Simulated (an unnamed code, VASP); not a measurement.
# HC2 (zigzag C ribbon N=2 H edges): VASP beside the unnamed code

One calculation is typed for both programs; each brings its own data sets. How far apart do they land? Of the first pair: The structure shown is the start of the unnamed-code relaxation below; VASP solves that cell, so the two are compared at the walk's first step.

Calculated with the unnamed code; plane waves, with VASP 6.6.1 beside it; PBE.

## Step 1: The starting structure

The cell holds 6 atoms: 2 H and 4 C. Its edges and angles: a = 11.980 Å, b = 7.000 Å, c = 2.460 Å, α = 90.0°, β = 90.0°, γ = 90.0°. Vacuum lies along a and b. The structure's axis is c.

## Step 2: unnamed code: relaxation, PBE

The unnamed code runs on its default PAW (the set named soft_2) files.

The two programs are compared at the cell with which this relaxation starts, whose forces are those of its first step.

File input.yaml:

```yaml
crystal:
  lattice:
    - [11.98, 0.0, 0.0]
    - [0.0, 7.0, 0.0]
    - [0.0, 0.0, 2.4595121467]
  atoms:
    - { symbol: H, position: [0.292153589, 0.5, 0.0] }
    - { symbol: C, position: [0.381469115, 0.5, 0.0], spin: 0.5 }
    - { symbol: C, position: [0.618530885, 0.5, 0.0], spin: 0.5 }
    - { symbol: H, position: [0.707846411, 0.5, 0.0] }
    - { symbol: C, position: [0.440734558, 0.5, 0.5] }
    - { symbol: C, position: [0.559265442, 0.5, 0.5] }
magnetization:
  spin_polarized: true
kpoints:
  mp_grid: { grid: [1, 1, 33] }
scf:
  occupations: { method: fermi_dirac, width: 0.05 }
hamiltonian:
  xc: pbe
relax:
  cell: { fix: [a, b, alpha, beta, gamma] }
  max_steps: 60
```

Command:

```
$ dft run input.yaml --threads 8 --pin off --max-ram 16384MiB --backend cpu --events-out ev --progress --plain --runs-dir out
```

Numbers of over 12 decimals in the logs are rounded to 6 here.

Log:

```text
Engine: dft, aarch64-unknown-linux-gnu
Pseudopotentials: kind: paw
Pseudopotential: H, paw, valence charge 1, recommended cutoff 420 eV (normal), H.paw
Pseudopotential: C, paw, valence charge 4, recommended cutoff 420 eV (normal), C.paw
Functional definition: PBE
  parameter kappa = 0.804
  parameter beta = 0.066725
  exchange = pbe_x(kappa = kappa, mu = beta*pi^2/3)
  correlation = pbe_c(beta = beta)
Crystal: 6 atoms, lattice volume = 206.255 Å³
Basis set: ecut = 420 eV, 4019 PW (Γ), exchange–correlation on 162×96×36 points (8 copies of the dense FFT grid, shifted against one another)
Bands: 16, of which v1, the nominal top of the filled ones, is band 9 counted from 1 (8 counted from 0)
Symmetry: 8 space group operations
Space group: Pmmm (ITA 47), of the structure as read, at distance tolerance 5.9e-5 Å
Magnetic group: BNS 47.249 (UNI 347), of the structure as read, at distance tolerance 5.9e-5 Å
k-points: 17 of 33
Non-local potential: H, projectors of the file, l = 0: 2, l = 1: 1
Non-local potential: C, projectors of the file, l = 0: 2, l = 1: 2, l = 2: 1
PAW form: soft (Blöchl's): semilocal exchange-correlation on the pseudo side does not see the compensation charge
PAW one-centre angular grid: H, 110 points (default); XC on 64 Gauss nodes
PAW one-centre angular grid: C, 110 points (default); XC on 64 Gauss nodes
Initial density: superposition of atomic densities (neutral atoms: chi_scale 0, normalization atom)
Starting moments: Σ|m| = 1 μB on 2 of 6 sites
Initial wavefunctions: pseudopotential atomic-orbital guess
Functional: x = pbe(κ = 0.804, μ = 0.219515), c = pbe(β = 0.066725)
SCF iter   1: F=—  HF=-1038.582553 eV  |F-HF|=—  |Δ(HF+E_count)|=         —  Δρ=3.66e-2 (↑2.86e-2 ↓3.66e-2)  dr2=9.02e0  dr2_m=8.28e-2  M=0.233 μB ∫|m|=0.394 μB  β_m=0.30  ethr=3.10e-3  ⟨swp⟩=7.4  Hψ=3610  notcnv=0  defer=2
preconditioner: auto → Resta (q_TF=auto, 1.817 Å⁻¹)  ε∞=1.4  [insulator: Δε(μ)=0.165 eV  Ē_g=15.766 eV  σ=0.050 eV  W_gap=0.67  n_scr=22 (ndim 8)  ℏωp=10.6 eV  f_vac=0.624  D(μ)=0.54/eV (n_scr^D=2)  ε∞_Penn≈1.4  vacuum switching on, ρ_ref=1.8e-2 e/Å³]
spin=Collinear: Resta preconditioning applied to the charge; magnetization (m = ρ↑ − ρ↓) channel mixes plain (no charge-response kernel on spin).
SCF iter   2: F=—  HF=-1036.211091 eV  |F-HF|=—  |Δ(HF+E_count)|=    2.37e0  Δρ=2.30e-2 (↑1.77e-2 ↓2.30e-2)  dr2=3.02e0  dr2_m=4.69e-2  M=0.206 μB ∫|m|=0.348 μB  β_m=0.30  ethr=3.10e-3  ⟨swp⟩=3.0  Hψ=1359  notcnv=0  defer=74
preconditioner: auto → LDOS  [metal: Δε(μ)=0.068 eV  Ē_g=14.876 eV  σ=0.050 eV  W_gap=0.32  n_scr=22 (ndim 8)  ℏωp=10.7 eV  f_vac=0.643  D(μ)=0.69/eV (n_scr^D=2)]
spin=Collinear: LDOS preconditioning applied to the charge; magnetization (m = ρ↑ − ρ↓) channel mixes plain (no charge-response kernel on spin).
SCF iter   3: F=—  HF=-1035.145666 eV  |F-HF|=—  |Δ(HF+E_count)|=    1.07e0  Δρ=7.29e-3 (↑7.29e-3 ↓6.47e-3)  dr2=1.46e-1  dr2_m=2.97e-2  M=0.167 μB ∫|m|=0.293 μB  β_m=0.30  ethr=3.10e-3  ⟨swp⟩=3.8  Hψ=1215  notcnv=0  defer=77
SCF iter   4: F=—  HF=-1035.117613 eV  |F-HF|=—  |Δ(HF+E_count)|=   2.81e-2  Δρ=3.49e-3 (↑3.37e-3 ↓3.49e-3)  dr2=1.38e-2  dr2_m=1.72e-2  M=0.148 μB ∫|m|=0.257 μB  β_m=0.30  ethr=8.10e-4  ⟨swp⟩=2.1  Hψ=1104  notcnv=0  defer=86
SCF iter   5: F=—  HF=-1035.123326 eV  |F-HF|=—  |Δ(HF+E_count)|=   5.71e-3  Δρ=2.64e-3 (↑2.64e-3 ↓2.20e-3)  dr2=2.36e-3  dr2_m=1.02e-2  M=0.135 μB ∫|m|=0.233 μB  β_m=0.30  ethr=7.68e-5  ⟨swp⟩=2.4  Hψ=884  notcnv=0  defer=86
SCF iter   6: F=—  HF=-1035.128058 eV  |F-HF|=—  |Δ(HF+E_count)|=   4.73e-3  Δρ=1.85e-3 (↑1.77e-3 ↓1.85e-3)  dr2=2.74e-4  dr2_m=6.07e-3  M=0.127 μB ∫|m|=0.212 μB  β_m=0.30  ethr=1.31e-5  ⟨swp⟩=2.5  Hψ=882  notcnv=0  defer=86
SCF iter   7: F=—  HF=-1035.130845 eV  |F-HF|=—  |Δ(HF+E_count)|=   2.79e-3  Δρ=1.48e-3 (↑1.48e-3 ↓1.35e-3)  dr2=6.75e-5  dr2_m=3.77e-3  M=0.119 μB ∫|m|=0.194 μB  β_m=0.30  ethr=1.52e-6  ⟨swp⟩=2.2  Hψ=893  notcnv=0  defer=86
Mixer restart at iter 7: flushing history
spin-set hold released at iteration 7 (site moments contracting): the magnetisation degrees of freedom join the quasi-Newton model from the next iteration; the mixer history was flushed
SCF iter   8: F=—  HF=-1035.132478 eV  |F-HF|=—  |Δ(HF+E_count)|=   1.63e-3  Δρ=1.17e-3 (↑1.17e-3 ↓1.09e-3)  dr2=2.67e-5  dr2_m=2.42e-3  M=0.112 μB ∫|m|=0.179 μB  β_m=0.56  ethr=3.75e-7  ⟨swp⟩=2.0  Hψ=842  notcnv=0  defer=86
SCF iter   9: F=—  HF=-1035.135631 eV  |F-HF|=—  |Δ(HF+E_count)|=   3.15e-3  Δρ=3.94e-4 (↑3.94e-4 ↓3.53e-4)  dr2=5.50e-6  dr2_m=2.64e-4  M=0.084 μB ∫|m|=0.119 μB  β_m=0.82  ethr=1.48e-7  ⟨swp⟩=3.0  Hψ=1161  notcnv=0  defer=86
SCF iter  10: F=—  HF=-1035.136382 eV  |F-HF|=—  |Δ(HF+E_count)|=   7.51e-4  Δρ=1.84e-4 (↑1.35e-4 ↓1.84e-4)  dr2=3.49e-5  dr2_m=4.21e-5  M=0.056 μB ∫|m|=0.073 μB  β_m=0.86  ethr=3.06e-8  ⟨swp⟩=3.7  Hψ=1182  notcnv=0  defer=86
[...]
SCF iter   7: F=-1035.211590 eV  HF=-1035.211590 eV  |F-HF|=3.87e-11  |Δ(HF+E_count)|=  8.80e-10  Δρ=1.41e-7 (↑1.41e-7 ↓1.33e-7)  dr2=3.16e-11  dr2_m=2.79e-11  M=-0.000 μB ∫|m|=0.000 μB  ethr=3.05e-12  ⟨swp⟩=1.0  Hψ=1480  notcnv=0
the starting moments were not kept: the SCF closed with an absolute magnetisation of 7.4e-5 μB, where they sum to 1 μB in size (2 sites). That is at most 0.1 of that sum. Measured as dr2_m measures the in/out step, that magnetisation stands 1.6e-9 eV from none, at or under the dr2_threshold of 2.2e-7 eV: it is no larger than a step whose dr2_m would equal this threshold.
SCF 4 converged in 7 iterations: F = -1035.211590 eV  dr2 = 3.16e-11
relax step   4: F+E_penalty+E_count = -1035.21159006 eV  Δ(F+E_penalty+E_count) = +5.044e-6 eV  max|allowed force component| = 5.480e-3 eV/Å  Δτ_max = 0.0010 Å  P = +0.004 GPa  Ω = 206.543 Å³  energy of the carried Pulay correction = -2.105e-4 eV  fix = [a, b, alpha, beta, gamma]  reactions: a -0.009, b +0.077 GPa  (7 SCF iters, dr2 threshold 2.24e-7 eV, accepted)
[...]
relax step   5: F+E_penalty+E_count = -1035.21164272 eV  Δ(F+E_penalty+E_count) = -5.267e-5 eV  max|allowed force component| = 6.906e-4 eV/Å  Δτ_max = 0.0001 Å  P = +0.026 GPa  Ω = 206.486 Å³  energy of the carried Pulay correction = -1.688e-4 eV  fix = [a, b, alpha, beta, gamma]  reactions: a +0.004, b +0.077 GPa  (5 SCF iters, dr2 threshold 7.58e-9 eV, accepted)
[...]
relax step   6: F+E_penalty+E_count = -1035.21182324 eV  Δ(F+E_penalty+E_count) = -1.805e-4 eV  max|allowed force component| = 6.847e-4 eV/Å  Δτ_max = 0.0000 Å  P = +0.025 GPa  Ω = 206.486 Å³  fix = [a, b, alpha, beta, gamma]  reactions: a +0.000, b +0.084 GPa  stress off target by 1.06e-2 GPa on what of the cell is left free  SCF on the basis re-selected at this cell (its energy is not comparable with the rows above)  (5 SCF iters)
basis re-selected at this cell: Δ(F+E_penalty+E_count) = -1.805e-4 eV, ΔP = -0.002 GPa vs the last step (what re-selecting the basis moved, of the pressure what is left beyond the Pulay correction that the steps carried, after the strain that the cell walked since its last selection, with what the two solves' SCF thresholds leave and, on support functions, any second-order correction that the steps lacked; it is no m [...]
SCF converged after 5 iterations
an eigenvalue changed by more than its tolerance at an iteration that met the thresholds in force, so the SCF went on 1 time: the last check found none over its tolerance
Magnetization: -0.0000 μB (9.0000 up, 9.0000 down)
Absolute magnetization: 0.0000 μB (∫|ρ↑−ρ↓|, with the PAW one-centre terms)
Spin contamination: 0.0000 ħ² per cell (⟨S²⟩ above its minimum at these occupations)
Per-site moments (μB) at R_I (Å): [(1.0418077436056923e-7, 0.450737), (-2.186363270816993e-6, 0.450737), (-2.1863632708130202e-6, 0.450737), (1.0418077435769603e-7, 0.450737), (5.173988303441775e-7, 0.579340), (5.173988303301521e-7, 0.579340)]
Free energy (F): -1035.211823 eV
Harris-Foulkes:  -1035.211823 eV  (|F-HF|=2.45e-10)
Internal energy: -1035.203110 eV  (E = F + TS)
E sigma→0 (E₀):  -1035.207467 eV
Entropy (-TS):   -0.008713 eV (-1.452 meV/atom)
Fermi energy:    -1.884684 eV
--- Per-component energies (eV) ---
  E_band       = -187.897686
  E_kinetic    = 389.007027
  E_local      = -2925.275680  (includes V_loc(G=0)·N_el)
  E_nonlocal   = 112.825281
  E_hartree    = 1261.795961
  E_xc         = -209.060774
  E_vxc        = -259.538659  (∫ρ·V_xc dr)
  E_paw        = -398.427248  (= ΣΔE_a)
  E_vpaw       = -28.504890  (= ΣTr[D̂ρ^β])
  E_aug_tail   = -0.002716  (compensation charges beyond the density's cutoff)
  E_ewald      = 733.935039
  E_smearing   = -0.008713  (= −TS)
  E_closure    = 0.000000  (closes the sum)
  Σ components = -1035.211823   (vs F -1035.211823, Δ=0.00e0)
--- Forces (eV/Å), atoms counted from 1 ---
  atom   1  H     -0.00068465     0.00000000     0.00000000
  atom   2  C      0.00060284     0.00000000     0.00000000
  atom   3  C     -0.00060284     0.00000000     0.00000000
  atom   4  H      0.00068465     0.00000000     0.00000000
  atom   5  C     -0.00053223     0.00000000     0.00000000
  atom   6  C      0.00053223     0.00000000     0.00000000
  max |Σ_I F_I| component: 2.17e-19 eV/Å
--- Stress (GPa, compression-positive) ---
        0.000223       0.000000       0.000000
        0.000000       0.084290       0.000000
        0.000000       0.000000      -0.010637
  P = ⅓ Tr σ = 0.0246 GPa (0.246 kbar)
--- Relaxed structure (5 steps of the walk, 5 accepted, 1 SCFs on fresh bases) ---
  F+E_penalty+E_count = -1035.21182324 eV   max|allowed force component| = 6.847e-4 eV/Å   (the final SCF, on the basis selected at the relaxed cell)
  cell:  # Å, volume = 206.4861 Å³
    - [11.98, 0.0, 0.0]
    - [0.0, 7.0, 0.0]
    - [0.0, 0.0, 2.462271]
  atoms:
    - { symbol: H, position: [0.291338, 0.5, 0.0] }
    - { symbol: C, position: [0.382548, 0.5, 0.0] }
    - { symbol: C, position: [0.617452, 0.5, 0.0] }
    - { symbol: H, position: [0.708662, 0.5, 0.0] }
    - { symbol: C, position: [0.438966, 0.5, 0.500000] }
    - { symbol: C, position: [0.561034, 0.5, 0.500000] }
```

It took 6 s on 8 threads of Arm Neoverse V2, shared host; peak memory 0.59 GiB.

The column dr2 measures how far the density is from self-consistency, as an energy; F and HF (Harris–Foulkes) agree once it is small.

(Continued in part 2 of 2.)

[Lines on the potential files, build, host, timing and source positions are cut from VASP's logs without a mark.]

[Logs are printed without paths, hosts, clocks, repeated set-up lines and the standing remarks that a program may print on its own settings, such as how far it seeks lower states.]

[Hosts, paths, dates, database ids (printed as entryN), source tags and the programs' standing remarks are cut or masked in the printed files.]

[VASP runs that did not converge can be left out without a line of their own.]
